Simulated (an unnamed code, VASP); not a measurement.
# TaSi26C27 (Ta_Si) in two plane-wave programs

Aim: how closely do two programs agree when they are given the same cell, functional and k mesh? The cell is taken from a series of runs on this material, whose earlier steps may have relaxed, scaled, displaced or heated it; both programs get it as it stands.

Calculated with the unnamed code; plane waves, with VASP 6.6.1 beside it; r2SCAN.

### 1. Starting point

The cell holds 54 atoms: 26 Si, 27 C and 1 Ta. Its edges and angles: a = 9.242 Å, b = 9.242 Å, c = 9.242 Å, α = 60.0°, β = 60.0°, γ = 60.0°. It derives from SiC (SiC (F-43m)). Nearest the centre at fractional (0.333, 0.667, 0.667): Ta54 at 0.01 Å, C35 at 2.00 Å, C43 at 2.00 Å, C41 at 2.01 Å, C44 at 2.02 Å, Si9 at 3.11 Å, Si17 at 3.11 Å, Si3 at 3.11 Å.

Coordinates:

```cif
data_structure
_symmetry_space_group_name_H-M 'P 1'
_symmetry_Int_Tables_number 1
_cell_length_a 9.2417
_cell_length_b 9.2417
_cell_length_c 9.2417
_cell_angle_alpha 60.000
_cell_angle_beta 60.000
_cell_angle_gamma 60.000
_cell_volume 558.14
loop_
_atom_site_label
_atom_site_type_symbol
_atom_site_fract_x
_atom_site_fract_y
_atom_site_fract_z
_atom_site_occupancy
Si1 Si 0.00044 0.00000 0.00100 1
Si2 Si 0.00043 0.00000 0.33365 1
Si3 Si 0.99781 0.00429 0.66650 1
Si4 Si 0.00044 0.33265 0.00099 1
Si5 Si 0.00085 0.33307 0.33407 1
Si6 Si 0.00087 0.33308 0.66707 1
Si7 Si 0.99778 0.66550 0.00530 1
Si8 Si 0.00084 0.66608 0.33409 1
Si9 Si 0.99786 0.66551 0.66653 1
Si10 Si 0.33348 0.99987 0.00086 1
Si11 Si 0.33327 0.00431 0.33098 1
Si12 Si 0.33333 0.00433 0.66652 1
Si13 Si 0.33329 0.33000 0.00528 1
Si14 Si 0.33387 0.33307 0.33406 1
Si15 Si 0.33331 0.33003 0.66649 1
Si16 Si 0.33333 0.66554 0.00534 1
Si17 Si 0.33329 0.66552 0.33101 1
Si18 Si 0.66766 0.99986 0.00084 1
Si19 Si 0.66779 0.00000 0.33364 1
Si20 Si 0.66768 0.99988 0.66667 1
Si21 Si 0.66779 0.33266 0.00098 1
Si22 Si 0.66779 0.33266 0.33364 1
Si23 Si 0.67214 0.32998 0.66647 1
Si24 Si 0.66766 0.66569 0.00087 1
Si25 Si 0.67208 0.66552 0.33097 1
Si26 Si 0.67216 0.66554 0.66653 1
C27 C 0.08416 0.08300 0.08399 1
C28 C 0.08404 0.08311 0.41725 1
C29 C 0.08409 0.08309 0.75075 1
C30 C 0.08404 0.41625 0.08410 1
C31 C 0.08413 0.41633 0.41733 1
C32 C 0.08406 0.41625 0.75077 1
C33 C 0.08406 0.74976 0.08410 1
C34 C 0.08403 0.74977 0.41726 1
C35 C 0.06788 0.75507 0.75613 1
C36 C 0.41769 0.08276 0.08374 1
C37 C 0.41754 0.08309 0.41727 1
C38 C 0.41773 0.08279 0.75092 1
C39 C 0.41755 0.41629 0.08407 1
C40 C 0.41756 0.41626 0.41724 1
C41 C 0.42293 0.40001 0.75607 1
C42 C 0.41771 0.74993 0.08379 1
C43 C 0.42286 0.75513 0.40100 1
C44 C 0.42300 0.75517 0.75617 1
C45 C 0.75078 0.08300 0.08397 1
C46 C 0.75078 0.08300 0.41737 1
C47 C 0.75058 0.08276 0.75088 1
C48 C 0.75078 0.41639 0.08399 1
C49 C 0.75090 0.41627 0.41724 1
C50 C 0.75090 0.41630 0.75074 1
C51 C 0.75056 0.74989 0.08376 1
C52 C 0.75087 0.74976 0.41728 1
C53 C 0.75062 0.74993 0.75092 1
Ta54 Ta 0.33426 0.66637 0.66739 1
```

### 2. The unnamed code: single point, r2SCAN

The unnamed code runs on its PAW soft_1 files.

With cell and atoms fixed, the geometry can't cause a difference; cores, projectors, grids and the points listed under the comparison can.

File input.yaml:

```yaml
crystal:
  checkpoint: "../qp1.relax.run"
  host: checkpoint
basis:
  ecutwfc: 500
  xc_grid: 2
hamiltonian:
  xc: r2scan
  pseudopotentials: { kind: paw, paw: { folder: soft_1 } }
kpoints:
  mp_grid: { grid: [2, 2, 2], shift: [0.5, 0.5, 0.5] }
scf:
  occupations: { method: fixed }
  max_iter: 80
output:
  forces: true
  eigenvalues: true
  charged_corrections: { defect_position: [0.333333, 0.666667, 0.666667] }
checkpoint:
  read: "../qp1.relax.run"
  write: "../qp1.point_neutral.run"
  compress: false
  write_wavefunctions: false
  write_every: 100000
magnetization:
  spin_polarized: true
  initial_magnetization: 1
  spin_locking: { lock_magnetization: hard }
```

Started as:

```bash
$ dft run input.yaml --threads 4 --pin off --max-ram 7536MiB --backend cpu --events-out ev --progress --plain --runs-dir out
```

Numbers of over 12 decimals in the logs are rounded to 6 here.

The program printed:

```text
Warning: This run holds its total moment fixed (magnetization.spin_locking.lock_magnetization: hard) and mixes its density by anderson or broyden (scf.mixing.algorithm, typed or taken by auto). Slabs with a fixed moment have converged under broyden above another state at the same moment, at the default mixing steps and at smaller ones, and under scf.lower_state_search: standard, light or off a state that such a mixer [...]
checkpoint.read: the saved state was converged at a total charge of 1 e, and this run's is 0 e: a saved density that it takes is scaled to its electron count
crystal.checkpoint: the structure is that of <dir>, a `relax` run, at its step 5: its result, under r2scan at a charge of 1 e; 54 atoms read, 0 with a starting moment; this deck's charge is 0 e; crystal.structure_sha256 for this input is
Engine: dft, aarch64-unknown-linux-gnu
Pseudopotentials: kind: paw
Pseudopotential: Si, paw, valence charge 4, recommended cutoff 500 eV (meta_gga), soft_1/Si.paw
Pseudopotential: C, paw, valence charge 4, recommended cutoff 500 eV (meta_gga), soft_1/C.paw
Pseudopotential: Ta, paw, valence charge 13, recommended cutoff 500 eV (meta_gga), soft_1/Ta.paw
Functional definition: r2SCAN
  parameter k0 = 0.174
  parameter k1 = 0.065
  parameter a1 = 4.9479
  exchange = r2scan_x(k0 = k0, k1 = k1, a1 = a1)
  correlation = r2scan_c
Crystal: 54 atoms, lattice volume = 558.142 Å³
Basis set: ecut = 500 eV, 14163 PW (Γ), exchange–correlation on 144×144×144 points (8 copies of the dense FFT grid, shifted against one another)
Bands: 167, of which v1, the nominal top of the filled ones, is band 113 counted from 1 (112 counted from 0)
Symmetry: 1 space group operations
Space group: P1 (ITA 1), of the structure as read, at distance tolerance 8.2e-5 Å
Magnetic group: BNS 1.1 (UNI 1), of the structure as read, at distance tolerance 8.2e-5 Å
k-points: 4 of 8 (time reversal used)
Non-local potential: Si, projectors of the file, l = 0: 2, l = 1: 2, l = 2: 1
Non-local potential: C, projectors of the file, l = 0: 2, l = 1: 2, l = 2: 1
Non-local potential: Ta, projectors of the file, l = 0: 3, l = 1: 2, l = 2: 2, l = 3: 1
PAW form: soft (Blöchl's): semilocal exchange-correlation on the pseudo side does not see the compensation charge
PAW frozen core: Si, regenerated for the run's functional (the file was generated under x = pbe(κ = 0.804, μ = 0.219515), c = pbe(β = 0.066725))
PAW frozen core: C, regenerated for the run's functional (the file was generated under x = pbe(κ = 0.804, μ = 0.219515), c = pbe(β = 0.066725))
PAW frozen core: Ta, regenerated for the run's functional (the file was generated under x = pbe(κ = 0.804, μ = 0.219515), c = pbe(β = 0.066725))
PAW one-centre angular grid: Si, 302 points (default); XC on 160 Gauss nodes
PAW one-centre angular grid: C, 302 points (default); XC on 219 of its mesh's 2255 points in the sphere
PAW one-centre angular grid: Ta, 590 points (default); XC on 160 Gauss nodes
Initial density: read from a saved state, or passed on in memory by an earlier SCF of this step, an earlier step, the calling program or the single point that the run made first
Starting moments: Σ|m| = 1 μB on 54 of 54 sites; this step starts from the density that it was given
Initial wavefunctions: those read from a saved state, or passed on in memory by an earlier step or the calling program
Functional: x = r2scan, c = r2scan; τ floored in thin density (d = 2e-4 eV/Å³)
iter 1 solved again at ethr=5.67e-5 eV; its pass at ethr=3.10e-3 eV (dr2=1.28e-1 eV) is discarded
SCF iter   1: F=—  HF=-33368.796224 eV  |F-HF|=—  |Δ(HF+E_count)|=         —  Δρ=2.70e-3 (↑2.70e-3 ↓2.25e-3)  dr2=1.17e-1  dr2_τ=1.56e-3  dr2_m=1.13e-2  M=1.000 μB ∫|m|=1.000 μB  β_m=0.30  ethr=5.67e-5  ⟨swp⟩=2.0  Hψ=3770  notcnv=0  defer=416
preconditioner: auto → Resta (q_TF=auto, 2.345 Å⁻¹)  ε∞=4.4  [insulator: Δε(μ)=0.001 eV  Ē_g=12.544 eV  n_scr=112 (ndim 8)  ℏωp=23.2 eV  f_vac=0.000  ε∞_Penn≈4.4]
spin=Collinear: Resta preconditioning applied to the charge; magnetization (m = ρ↑ − ρ↓) channel mixes plain (no charge-response kernel on spin).
SCF iter   2: F=—  HF=-33368.779386 eV  |F-HF|=—  |Δ(HF+E_count)|=   1.68e-2  Δρ=1.91e-3 (↑1.91e-3 ↓1.41e-3)  dr2=4.60e-2  dr2_τ=1.90e-4  dr2_m=6.34e-3  M=1.000 μB ∫|m|=1.000 μB  β_m=0.68  ethr=5.21e-5  ⟨swp⟩=3.5  Hψ=1858  notcnv=0  defer=420  κ⁻¹=1.0e0(r=1)
[...]
atom  10  C      0.01170135     0.00944750     0.01105016
  atom  11  Si     0.05439705     0.04797702    -0.07263727
  atom  12  C     -0.03871560    -0.03713871    -0.05144734
  atom  13  Si    -0.22206470    -0.14210396     0.14139162
  atom  14  C      0.07770304     0.04626742    -0.04034996
  atom  15  Si     0.05508619    -0.07343463     0.05385996
  atom  16  C     -0.04065112    -0.04895116    -0.03895947
  atom  17  Si     0.19342435     0.14988136     0.19137825
  atom  18  C      0.24067021    -0.27145659    -0.23642612
  atom  19  Si     0.00498553     0.02415966     0.00392102
  atom  20  C      0.00654473     0.04001227     0.05612698
  atom  21  Si    -0.15035965     0.15589489    -0.24397826
  atom  22  C      0.03868884    -0.04514058     0.08391445
  atom  23  Si    -0.18779625     0.13404360    -0.16881898
  atom  24  C     -0.02033743    -0.03015985    -0.00256670
  atom  25  Si    -0.13936100    -0.19208137     0.16810306
  atom  26  C      0.04678316     0.07643706    -0.04459283
  atom  27  Si    -0.07185548     0.04503255     0.04804469
  atom  28  C     -0.05446868    -0.03515506    -0.03516997
  atom  29  Si     0.18503173     0.18871388     0.13906578
  atom  30  C     -0.26849940     0.11327080    -0.30610789
  atom  31  Si    -0.19211183    -0.16032802     0.13529062
  atom  32  C     -0.02330400     0.00826293    -0.02661260
  atom  33  Si     0.20978020     0.12503220     0.18971210
[...]
atom  47  Si     0.17204501    -0.14432703    -0.13276193
  atom  48  C     -0.04324254     0.06913774     0.05488957
  atom  49  Si    -0.01077082    -0.03508643     0.01540309
  atom  50  C      0.03463710     0.00862407     0.01481335
  atom  51  Si     0.15801450    -0.13275977    -0.15713596
  atom  52  C     -0.03972286     0.05532491     0.07057971
  atom  53  Si     0.14220042    -0.16384877    -0.17826884
  atom  54  C     -0.02429645     0.00349071    -0.01006368
  max |Σ_I F_I| component: 7.72e-3 eV/Å
--- Band table (eV; the first three rows and the last of 8) ---
  k-point 0 ↑: bands = [... 109 lower, 9.0600, 9.5232, 9.5238, 12.2283, 12.2900, 12.3822, 12.6160, 12.6309, ... 50 higher]
  k-point 1 ↑: bands = [... 109 lower, 9.0937, 9.2004, 9.4075, 11.7439, 12.4599, 12.6902, 12.8209, 13.1040, ... 50 higher]
  k-point 2 ↑: bands = [... 109 lower, 9.0956, 9.1998, 9.4078, 11.7399, 12.4390, 12.7053, 12.8149, 13.1227, ... 50 higher]
  k-point 3 ↓: bands = [... 109 lower, 9.1082, 9.2146, 9.4184, 11.8487, 12.5942, 12.8487, 12.9253, 13.2868, ... 50 higher]
```

It took 3.3 min on 4 threads of Arm Neoverse V1, shared host; peak memory 3 GiB.

### 3. VASP: single point, r2SCAN

The same cell, functional and mesh now go to VASP, with its own data sets.

Lines of VASP's logs that name or quote its potential files are left out.

File INCAR:

```
SYSTEM = TaSi26C27
PREC = Accurate
ENCUT = 580
EDIFF = 1E-06
NELM = 200
ISMEAR = 0
SIGMA = 0.01
LREAL = Auto
ALGO = Normal
METAGGA = R2SCAN
LASPH = .TRUE.
NBANDS = 152
ISPIN = 2
MAGMOM = 0 0 0.01 0 0 0 0.01 0 0 0 0 0 0 0 0 0 0 0 0 0 0 0 0 0 0.01 0 0 0 0 0 0 0 0 0 -0 0 0 0.01 0 0 0 0.01 0 0 0 0 0 0 0 0 0 0 0 0.08
LMAXMIX = 4
LORBIT = 11
LWAVE = .FALSE.
LCHARG = .FALSE.
ISIF = 2
ISYM = 0
NUPDOWN = 1
GGA_COMPAT = .FALSE.
LMIXTAU = .TRUE.
KPAR = 4
```

File POSCAR:

```
TaSi26C27
1.0
    0.0000000000      6.5348887282      6.5348887282
    6.5348887282      0.0000000000      6.5348887282
    6.5348887282      6.5348887282      0.0000000000
Si C Ta
26 27 1
Direct
    0.0004408443      0.0000018082      0.0010015722
    0.0004288478      0.0000025525      0.3336523813
    0.9978064066      0.0042855813      0.6664989843
    0.0004398839      0.3326518216      0.0009932388
    0.0008495665      0.3330737732      0.3340722283
    0.0008746353      0.3330753787      0.6670704273
    0.9977777573      0.6655000306      0.0053037696
    0.0008445583      0.6660835052      0.3340850832
    0.9978552478      0.6655077669      0.6665332416
    0.3334752569      0.9998704469      0.0008602214
    0.3332737488      0.0043074621      0.3309799719
    0.3333344570      0.0043348327      0.6665198665
    0.3332945877      0.3299982654      0.0052794010
    0.3338732469      0.3330742315      0.3340556584
    0.3333077488      0.3300291525      0.6664858871
    0.3333267246      0.6655352198      0.0053392709
    0.3332910237      0.6655199149      0.3310135342
    0.6676633005      0.9998593191      0.0008368828
    0.6677854438      0.0000002825      0.3336437866
    0.6676812567      0.9998835736      0.6666698256
    0.6677943771      0.3326601416      0.0009816655
    0.6677918066      0.3326552257      0.3336406128
    0.6721443979      0.3299844288      0.6664656700
    0.6676636946      0.6656932742      0.0008688156
    0.6720771413      0.6655156668      0.3309737402
    0.6721607117      0.6655357058      0.6665268225
    0.0841614097      0.0829975190      0.0839919609
    0.0840382971      0.0831090329      0.4172468285
    0.0840944821      0.0830911387      0.7507463892
    0.0840444624      0.4162466109      0.0841000749
    0.0841291315      0.4163326427      0.4173309571
    0.0840593803      0.4162471142      0.7507667365
    0.0840649325      0.7497592084      0.0841044653
    0.0840328148      0.7497695904      0.4172625588
    0.0678815214      0.7550741563      0.7561318707
    0.4176856986      0.0827649538      0.0837396286
    0.4175414083      0.0830878739      0.4172698720
    0.4177309395      0.0827887606      0.7509181149
    0.4175500412      0.4162858499      0.0840725685
    0.4175625751      0.4162557768      0.4172385294
    0.4229332458      0.4000099758      0.7560666477
    0.4177145706      0.7499324617      0.0837862764
    0.4228627790      0.7551292290      0.4010034772
    0.4230024718      0.7551740395      0.7561738783
    0.7507752657      0.0829971783      0.0839722068
    0.7507838597      0.0830032125      0.4173650505
    0.7505814072      0.0827570028      0.7508761559
    0.7507817227      0.4163854391      0.0839860460
    0.7508993500      0.4162692995      0.4172365447
    0.7508994058      0.4162954412      0.7507434390
    0.7505565327      0.7498932262      0.0837561614
    0.7508735270      0.7497582762      0.4172831691
    0.7506207784      0.7499294485      0.7509224183
    0.3342630346      0.6663697243      0.6673919551
```

File KPOINTS:

```
Points of the shifted mesh
8
Reciprocal
 0.2500000000  0.2500000000  0.2500000000 1
 0.2500000000  0.2500000000  0.7500000000 1
 0.2500000000  0.7500000000  0.2500000000 1
 0.2500000000  0.7500000000  0.7500000000 1
 0.7500000000  0.2500000000  0.2500000000 1
 0.7500000000  0.2500000000  0.7500000000 1
 0.7500000000  0.7500000000  0.2500000000 1
 0.7500000000  0.7500000000  0.7500000000 1
```

The projector-augmented-wave data sets are Si, C and Ta_pv (PBE family, release 64).

Started as:

```bash
$ mpirun -np 8 vasp_std
```

The program printed:

```text
[banner, memory and clock lines left out]
running    8 mpi-ranks, on    1 nodes
[...]
|                                                                             |
|           W    W    AA    RRRRR   N    N  II  N    N   GGGG   !!!           |
|           W    W   A  A   R    R  NN   N  II  NN   N  G    G  !!!           |
|           W    W  A    A  R    R  N N  N  II  N N  N  G       !!!           |
|           W WW W  AAAAAA  RRRRR   N  N N  II  N  N N  G  GGG   !            |
|           WW  WW  A    A  R   R   N   NN  II  N   NN  G    G                |
|           W    W  A    A  R    R  N    N  II  N    N   GGGG   !!!           |
|                                                                             |
|     For optimal performance we recommend to set                             |
|       NCORE = 2 up to number-of-cores-per-socket                            |
|     NCORE specifies how many cores store one orbital (NPAR=cpu/NCORE).      |
|     This setting can greatly improve the performance of VASP for DFT.       |
[...]
|                                                                             |
|     You enforced a specific xc type in the INCAR file but a different       |
|     [... a line on the potential file left out ...]
|     I HOPE YOU KNOW WHAT YOU ARE DOING!                                     |
|                                                                             |

 LDA part: xc-table for (None), standard interpolation
 POSCAR, INCAR and KPOINTS ok, starting setup
[...]
entering main loop
       N       E                     dE             d eps       ncg     rms          rms(c)
DAV:   1     0.685923692115E+03    0.68592E+03   -0.11341E+05  4864   0.150E+03
DAV:   2    -0.557594039872E+03   -0.12435E+04   -0.11710E+04  5928   0.270E+02
DAV:   3    -0.642705139668E+03   -0.85111E+02   -0.84077E+02  5952   0.658E+01
DAV:   4    -0.644607449188E+03   -0.19023E+01   -0.18935E+01  5872   0.106E+01
[...]
DAV:  19    -0.558411648516E+03   -0.10679E-05   -0.45360E-06  5448   0.631E-03    0.170E-02
DAV:  20    -0.558411650416E+03   -0.18993E-05   -0.10714E-06  2896   0.346E-03    0.138E-02
DAV:  21    -0.558411650927E+03   -0.51165E-06   -0.66408E-07  2928   0.230E-03
   1 F= -.55841165E+03 E0= -.55841165E+03  d E =-.932166E-07  mag=     1.0000
```

Parts of OUTCAR (step 3):

```text
  FREE ENERGIE OF THE ION-ELECTRON SYSTEM (eV)
  ---------------------------------------------------
  free  energy   TOTEN  =      -558.4116509272 eV

  energy  without entropy=     -558.4116508340  energy(sigma->0) =     -558.41165088

 magnetization (x)
# of ion       s       p       d       tot
------------------------------------------
    1        0.000   0.003   0.000   0.003
    2        0.001   0.002   0.000   0.003
    3        0.002   0.005   0.000   0.007
    4        0.001   0.002   0.000   0.003
    5        0.001   0.003   0.000   0.004
    6        0.000   0.003   0.000   0.004
    7        0.002   0.005   0.000   0.008
    8        0.000   0.004   0.000   0.004
    9        0.001   0.004   0.000   0.004
   10        0.000   0.003   0.000   0.003
   11        0.001   0.004   0.000   0.004
   12        0.001   0.005   0.000   0.006
   13        0.001   0.004   0.000   0.004
[...]
--------------------------------------------------
tot          0.073   0.083   0.141   0.297
```

The run ends at a pressure of 2.92 GPa, with forces up to 0.51 eV/Å.

### 4. Side by side

Known differences besides the potentials themselves: VASP starts from the moments at which the unnamed code ended; VASP keeps PBE cores, the unnamed code makes them for the functional; fixed occupations in the unnamed code, narrow Gaussian smearing in VASP; the data sets hold 225 valence electrons in the unnamed code (on its PAW soft_1 files) and 223 in VASP; the cutoff is 500 eV in the unnamed code and 580 eV in VASP (PREC = Accurate, projectors in real space); site moments are counted in spheres of each program's own size. Total energies have different zeros and are not compared.

The two programs side by side:

```csv
quantity,unnamed code,VASP,difference
"total moment, fixed by the input (μB)",1.00,1.00,0.00
moment on Ta54 (μB),0.07,0.16,-0.08
```

Forces on 7 of the 54 atoms, those with the largest forces and the largest differences (eV/Å; atoms numbered as in POSCAR):

```
atom        unnamed x, y, z           VASP x, y, z
 Si3  -0.264, 0.141, -0.152  -0.255, 0.140, -0.155
 Si9    0.193, 0.150, 0.191    0.199, 0.163, 0.180
Si11  -0.150, 0.156, -0.244  -0.151, 0.163, -0.230
 C35  0.241, -0.271, -0.236  0.291, -0.304, -0.287
 C41  -0.268, 0.113, -0.306  -0.300, 0.170, -0.352
 C43  -0.240, -0.299, 0.171  -0.290, -0.346, 0.192
 C44    0.258, 0.172, 0.211    0.306, 0.224, 0.240
```

The forces differ by 13 meV/Å r.m.s., which is 11.0 % of the r.m.s. force of 0.119 eV/Å (both taken over all components). The total moments and the pattern agree; the site moments differ because the programs count them in spheres of different size.

### 5. Outcome

```yaml
r_m_s_force_difference_single_point_r2scan: 13 meV/Å
```

What this shows: The r.m.s. force difference is 13 meV/Å (single point, r2SCAN), beyond the 12 meV/Å picked in this series as the mark of a large difference. The data sets hold unlike numbers of valence electrons (225 in the unnamed code and 223 in VASP), so part of the differences may come from the potentials. What causes the difference of the single point, r2SCAN pair stays open here. Such differences can come from data sets, numerical settings and the points named under the comparisons, not from the functional's error against experiment.

[Lines on the potential files, build, host, timing and source positions are cut from VASP's logs without a mark.]

[Logs are printed without paths, hosts, clocks, repeated set-up lines and the standing remarks that a program may print on its own settings, such as how far it seeks lower states.]

[Hosts, paths, dates, database ids (printed as entryN), source tags and the programs' standing remarks are cut or masked in the printed files.]

[VASP runs that did not converge can be left out without a line of their own.]
